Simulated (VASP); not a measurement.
OSZICAR of a VASP run on CdZn35O36:

OSZICAR:
```
...
DAV:   4    -0.362987365198E+03   -0.33275E+03   -0.32525E+03   860   0.115E+02
DAV:   5    -0.374909489960E+03   -0.11922E+02   -0.11834E+02   852   0.213E+01    0.621E+01
RMM:   6    -0.318605721433E+03    0.56304E+02   -0.21241E+02   774   0.223E+01    0.472E+01
RMM:   7    -0.319513323169E+03   -0.90760E+00   -0.34324E+01   774   0.133E+01    0.196E+01
RMM:   8    -0.319220065335E+03    0.29326E+00   -0.54164E+00   774   0.449E+00    0.122E+01
RMM:   9    -0.319171842479E+03    0.48223E-01   -0.17445E+00   774   0.309E+00    0.399E+00
RMM:  10    -0.319116572858E+03    0.55270E-01   -0.44521E-01   796   0.123E+00    0.130E+00
RMM:  11    -0.319114218673E+03    0.23542E-02   -0.13233E-01   801   0.568E-01    0.537E-01
RMM:  12    -0.319118105810E+03   -0.38871E-02   -0.39847E-02   788   0.303E-01    0.372E-01
RMM:  13    -0.319120869506E+03   -0.27637E-02   -0.84758E-03   786   0.181E-01    0.141E-01
RMM:  14    -0.319121840948E+03   -0.97144E-03   -0.32888E-03   803   0.906E-02    0.489E-02
RMM:  15    -0.319121899615E+03   -0.58667E-04   -0.78421E-04   801   0.412E-02    0.441E-02
RMM:  16    -0.319121878079E+03    0.21535E-04   -0.13408E-04   712   0.201E-02    0.205E-02
RMM:  17    -0.319121891004E+03   -0.12925E-04   -0.78017E-05   626   0.148E-02    0.130E-02
RMM:  18    -0.319121892709E+03   -0.17054E-05   -0.12268E-05   467   0.734E-03
   1 F= -.31912189E+03 E0= -.31909306E+03  d E =-.319122E+03
       N       E                     dE             d eps       ncg     rms          rms(c)
DAV:   1    -0.317676499542E+03    0.14454E+01   -0.61934E+02   774   0.387E+01    0.967E+00
RMM:   2    -0.319925482074E+03   -0.22490E+01   -0.24024E+01   774   0.775E+00    0.718E+00
RMM:   3    -0.320200718032E+03   -0.27524E+00   -0.34631E+00   783   0.306E+00    0.343E+00
RMM:   4    -0.320194072278E+03    0.66458E-02   -0.33448E-01   792   0.128E+00    0.157E+00
RMM:   5    -0.320187982029E+03    0.60902E-02   -0.79351E-02   785   0.633E-01    0.717E-01
RMM:   6    -0.320186937653E+03    0.10444E-02   -0.18837E-02   790   0.265E-01    0.243E-01
RMM:   7    -0.320186999660E+03   -0.62008E-04   -0.43888E-03   804   0.133E-01    0.111E-01
RMM:   8    -0.320186999065E+03    0.59535E-06   -0.10708E-03   808   0.634E-02    0.527E-02
RMM:   9    -0.320186993152E+03    0.59130E-05   -0.22795E-04   754   0.283E-02    0.265E-02
RMM:  10    -0.320187001196E+03   -0.80442E-05   -0.69045E-05   611   0.140E-02
   2 F= -.32018700E+03 E0= -.32015735E+03  d E =-.106511E+01
       N       E                     dE             d eps       ncg     rms          rms(c)
DAV:   1    -0.320184374540E+03    0.26186E-02   -0.18455E+00   852   0.219E+00    0.394E-01
RMM:   2    -0.320188616972E+03   -0.42424E-02   -0.46112E-02   774   0.354E-01    0.256E-01
RMM:   3    -0.320188888595E+03   -0.27162E-03   -0.56451E-03   774   0.135E-01    0.909E-02
RMM:   4    -0.320188916823E+03   -0.28228E-04   -0.75712E-04   788   0.514E-02    0.618E-02
RMM:   5    -0.320188901048E+03    0.15775E-04   -0.13653E-04   711   0.242E-02    0.352E-02
RMM:   6    -0.320188900206E+03    0.84244E-06   -0.37616E-05   544   0.104E-02
   3 F= -.32018890E+03 E0= -.32015921E+03  d E =-.106701E+01
       N       E                     dE             d eps       ncg     rms          rms(c)
DAV:   1    -0.320225348147E+03   -0.36447E-01   -0.46093E+01   796   0.119E+01    0.138E+00
RMM:   2    -0.320282755991E+03   -0.57408E-01   -0.64223E-01   774   0.155E+00    0.859E-01
RMM:   3    -0.320287052796E+03   -0.42968E-02   -0.81050E-02   774   0.564E-01    0.408E-01
RMM:   4    -0.320287034069E+03    0.18727E-04   -0.11161E-02   797   0.234E-01    0.238E-01
RMM:   5    -0.320286950335E+03    0.83734E-04   -0.27813E-03   781   0.117E-01    0.115E-01
RMM:   6    -0.320286966802E+03   -0.16466E-04   -0.79324E-04   787   0.540E-02    0.472E-02
RMM:   7    -0.320286978187E+03   -0.11386E-04   -0.18097E-04   781   0.264E-02    0.261E-02
RMM:   8    -0.320286979098E+03   -0.91059E-06   -0.38566E-05   557   0.129E-02
   4 F= -.32028698E+03 E0= -.32025714E+03  d E =-.980789E-01
       N       E                     dE             d eps       ncg     rms          rms(c)
DAV:   1    -0.320284949530E+03    0.20287E-02   -0.99851E+00   828   0.555E+00    0.603E-01
RMM:   2    -0.320297066762E+03   -0.12117E-01   -0.13573E-01   774   0.711E-01    0.368E-01
RMM:   3    -0.320297961491E+03   -0.89473E-03   -0.16944E-02   774   0.257E-01    0.179E-01
RMM:   4    -0.320297936599E+03    0.24892E-04   -0.22086E-03   793   0.984E-02    0.106E-01
RMM:   5    -0.320297919204E+03    0.17395E-04   -0.58618E-04   779   0.519E-02    0.472E-02
RMM:   6    -0.320297924938E+03   -0.57339E-05   -0.15979E-04   763   0.246E-02    0.201E-02
RMM:   7    -0.320297926673E+03   -0.17347E-05   -0.34802E-05   523   0.114E-02
   5 F= -.32029793E+03 E0= -.32026801E+03  d E =-.109026E+00
       N       E                     dE             d eps       ncg     rms          rms(c)
DAV:   1    -0.320297620350E+03    0.30459E-03   -0.64819E+00   796   0.484E+00    0.489E-01
RMM:   2    -0.320311590754E+03   -0.13970E-01   -0.15015E-01   774   0.803E-01    0.366E-01
RMM:   3    -0.320312610340E+03   -0.10196E-02   -0.19276E-02   774   0.299E-01    0.184E-01
RMM:   4    -0.320312563150E+03    0.47191E-04   -0.21107E-03   785   0.105E-01    0.152E-01
RMM:   5    -0.320312444699E+03    0.11845E-03   -0.50155E-04   774   0.534E-02    0.825E-02
RMM:   6    -0.320312443590E+03    0.11086E-05   -0.24633E-04   767   0.292E-02    0.462E-02
RMM:   7    -0.320312441252E+03    0.23384E-05   -0.31484E-05   515   0.126E-02
   6 F= -.32031244E+03 E0= -.32028247E+03  d E =-.145146E-01
       N       E                     dE             d eps       ncg     rms          rms(c)
DAV:   1    -0.320304265716E+03    0.81779E-02   -0.51755E+00   804   0.432E+00    0.436E-01
RMM:   2    -0.320315531085E+03   -0.11265E-01   -0.12081E-01   774   0.720E-01    0.326E-01
RMM:   3    -0.320316316886E+03   -0.78580E-03   -0.15276E-02   774   0.267E-01    0.167E-01
RMM:   4    -0.320316271462E+03    0.45424E-04   -0.16987E-03   787   0.936E-02    0.133E-01
RMM:   5    -0.320316181306E+03    0.90156E-04   -0.40491E-04   773   0.476E-02    0.724E-02
RMM:   6    -0.320316181443E+03   -0.13721E-06   -0.18742E-04   745   0.254E-02    0.406E-02
RMM:   7    -0.320316180064E+03    0.13795E-05   -0.24973E-05   499   0.111E-02
   7 F= -.32031618E+03 E0= -.32028616E+03  d E =-.182534E-01
       N       E                     dE             d eps       ncg     rms          rms(c)
DAV:   1    -0.320317189708E+03   -0.10083E-02   -0.24744E+00   836   0.299E+00    0.223E-01
RMM:   2    -0.320320149695E+03   -0.29600E-02   -0.32044E-02   774   0.377E-01    0.149E-01
RMM:   3    -0.320320318912E+03   -0.16922E-03   -0.37955E-03   774   0.135E-01    0.822E-02
RMM:   4    -0.320320295004E+03    0.23908E-04   -0.43807E-04   778   0.483E-02    0.513E-02
RMM:   5    -0.320320283620E+03    0.11384E-04   -0.12592E-04   763   0.257E-02    0.201E-02
RMM:   6    -0.320320286875E+03   -0.32542E-05   -0.37082E-05   539   0.124E-02
   8 F= -.32032029E+03 E0= -.32029033E+03  d E =-.410681E-02
       N       E                     dE             d eps       ncg     rms          rms(c)
DAV:   1    -0.320319322285E+03    0.96134E-03   -0.15593E+00   836   0.237E+00    0.179E-01
RMM:   2    -0.320321188227E+03   -0.18659E-02   -0.20171E-02   774   0.298E-01    0.120E-01
RMM:   3    -0.320321301398E+03   -0.11317E-03   -0.24019E-03   774   0.107E-01    0.644E-02
RMM:   4    -0.320321290177E+03    0.11220E-04   -0.27674E-04   780   0.377E-02    0.426E-02
RMM:   5    -0.320321282810E+03    0.73671E-05   -0.73213E-05   700   0.197E-02
   9 F= -.32032128E+03 E0= -.32029138E+03  d E =-.510275E-02
       N       E                     dE             d eps       ncg     rms          rms(c)
DAV:   1    -0.320320862769E+03    0.42741E-03   -0.12904E+00   796   0.216E+00    0.178E-01
RMM:   2    -0.320322953179E+03   -0.20904E-02   -0.22559E-02   774   0.307E-01    0.110E-01
RMM:   3    -0.320323092331E+03   -0.13915E-03   -0.28178E-03   774   0.114E-01    0.570E-02
RMM:   4    -0.320323087708E+03    0.46225E-05   -0.29773E-04   775   0.395E-02    0.432E-02
RMM:   5    -0.320323077094E+03    0.10614E-04   -0.75721E-05   701   0.207E-02    0.200E-02
RMM:   6    -0.320323078554E+03   -0.14602E-05   -0.26845E-05   505   0.980E-03
  10 F= -.32032308E+03 E0= -.32029318E+03  d E =-.179574E-02
       N       E                     dE             d eps       ncg     rms          rms(c)
DAV:   1    -0.320321926031E+03    0.11511E-02   -0.94274E-01   804   0.185E+00    0.155E-01
RMM:   2    -0.320323465603E+03   -0.15396E-02   -0.16610E-02   774   0.262E-01    0.982E-02
RMM:   3    -0.320323563649E+03   -0.98045E-04   -0.20359E-03   774   0.968E-02    0.495E-02
RMM:   4    -0.320323559305E+03    0.43441E-05   -0.21171E-04   737   0.323E-02    0.373E-02
RMM:   5    -0.320323552436E+03    0.68683E-05   -0.58916E-05   655   0.173E-02
  11 F= -.32032355E+03 E0= -.32029367E+03  d E =-.226963E-02
       N       E                     dE             d eps       ncg     rms          rms(c)
DAV:   1    -0.320322716716E+03    0.84259E-03   -0.13563E+00   804   0.217E+00    0.170E-01
RMM:   2    -0.320324618917E+03   -0.19022E-02   -0.20423E-02   774   0.294E-01    0.990E-02
RMM:   3    -0.320324748862E+03   -0.12994E-03   -0.25553E-03   774   0.109E-01    0.535E-02
RMM:   4    -0.320324749082E+03   -0.22065E-06   -0.29107E-04   768   0.384E-02    0.410E-02
RMM:   5    -0.320324739279E+03    0.98032E-05   -0.69328E-05   692   0.195E-02
  12 F= -.32032474E+03 E0= -.32029484E+03  d E =-.118684E-02
```

Q: Which electronic solver shows in the log?

A: It is blocked Davidson (ALGO = Normal, or the opening steps of other solvers) and then RMM-DIIS (ALGO = Fast or VeryFast). The INCAR had ALGO = Fast.

Q: Can the final energy be trusted as converged?

A: Self-consistency was reached. It stopped with EDIFF = 1E-5, NELM = 100, NSW = 60 and EDIFFG = -0.03 after 12 ionic steps (PBE GGA, plane waves, VASP's PBE PAW potentials (set 64)).  The cell is charged, with a uniform compensating background. The supercell is sampled at Γ alone, which is coarse: total energies, pressure and levels can be off, energies of defects by several tenths of an eV.

The cell is a supercell with a defect, built from ZnO (wurtzite): Cd_Zn, charge +2. Cd has the same valence as Zn, so the two missing electrons leave holes at the top of the valence band rather than in a level of the defect. The run is not spin-polarised, so no state with unpaired spins was tried.
